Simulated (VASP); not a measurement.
From an unnamed-code input to VASP: BeI$_{2}$ (strained 1T (CdI2) bulk)

Unnamed-code input

```yaml
crystal:
  lattice:
    - [3.8330708247, 0.0, 0.0]
    - [-1.9165354124, 3.3195367087, 0.0]
    - [0.0, 0.0, 6.9239163873]
  atoms:
    - { symbol: Be, position: [0.0, 0.0, 0.0] }
    - { symbol: I, position: [0.3333333333, 0.6666666667, 0.2197714184] }
    - { symbol: I, position: [0.6666666667, 0.3333333333, 0.7802285816] }
kpoints:
  mp_grid: { grid: [12, 12, 4] }
  band_path:
    path:
      - [0.0, 0.0, 0.0]
      - [0.5, 0.0, 0.0]
      - [0.3333333333, 0.3333333333, 0.0]
      - [0.0, 0.0, 0.5]
      - [0.5, 0.0, 0.5]
      - [0.3333333333, 0.3333333333, 0.5]
      - [0.5, 0.0, 0.2]
      - [0.0, 0.125, -0.104167]
      - [0.0, 0.489583, 0.34375]
    npoints: 1
hamiltonian:
  xc: pbe
scf:
  occupations: { method: fermi_dirac, width: 0.02 }
  n_extra_bands: 4
output:
  forces: true
  stress: true
  eigenvalues: true
```

Translate this input to VASP.



INCAR

```
IBRION = -1
LREAL = .FALSE.
NSW = 0
ISIF = 2
LWAVE = .FALSE.
GGA = PE
SIGMA = 0.02
NELM = 120
ENCUT = 520
LCHARG = .FALSE.
EDIFF = 1E-7
NBANDS = 15
ISMEAR = -1
PREC = Accurate
LASPH = .TRUE.
```

KPOINTS

```
KPOINTS created by Atomic Simulation Environment
0
Gamma
12 12 4
0 0 0
```

KPOINTS_OPT

```
special points
9
Reciprocal
0.0000000000 0.0000000000 0.0000000000 1
0.5000000000 0.0000000000 0.0000000000 1
0.3333333333 0.3333333333 0.0000000000 1
0.0000000000 0.0000000000 0.5000000000 1
0.5000000000 0.0000000000 0.5000000000 1
0.3333333333 0.3333333333 0.5000000000 1
0.5000000000 0.0000000000 0.2000000000 1
0.0000000000 0.1250000000 -0.1041670000 1
0.0000000000 0.4895830000 0.3437500000 1
```

POSCAR

```
Be I
 1.0000000000000000
     3.8330708247027894    0.0000000000288674    0.0000000000000000
    -1.9165354123763947    3.3195367086831506    0.0000000000000000
     0.0000000000000000    0.0000000000000000    6.9239163873000003
 Be  I
   1   2
Cartesian
  0.0000000000000000 -0.0000000000000000 -0.0000000000000000
 -0.0000000000166668  2.2130244724650563  1.5216789255945218
  1.9165354123430618  1.1065122362469619  5.4022374617054778
```

VASP ran with the recommended PBE PAW datasets (16 valence electrons in the cell). Other inputs would serve too.

```csv
,unnamed code,VASP
gap between bands v and c,2.42 eV,2.41 eV
least direct gap,2.97 eV,2.97 eV
pressure,0.3 GPa,0.3 GPa
largest force,0.09 eV/Å,0.09 eV/Å
```

Datasets and cutoffs are each program's own. VASP's cell holds 16 valence electrons and the unnamed code's 36. The unnamed code's stress includes a Pulay correction; VASP's doesn't.

Run time: the PBE single point behind this (3 atoms in its input) took 95 s of wall time on one MPI rank of Intel Xeon Platinum 8488C. Launch command: `mpirun -np 1 vasp_std`. The host was shared with other jobs, which can slow a run.
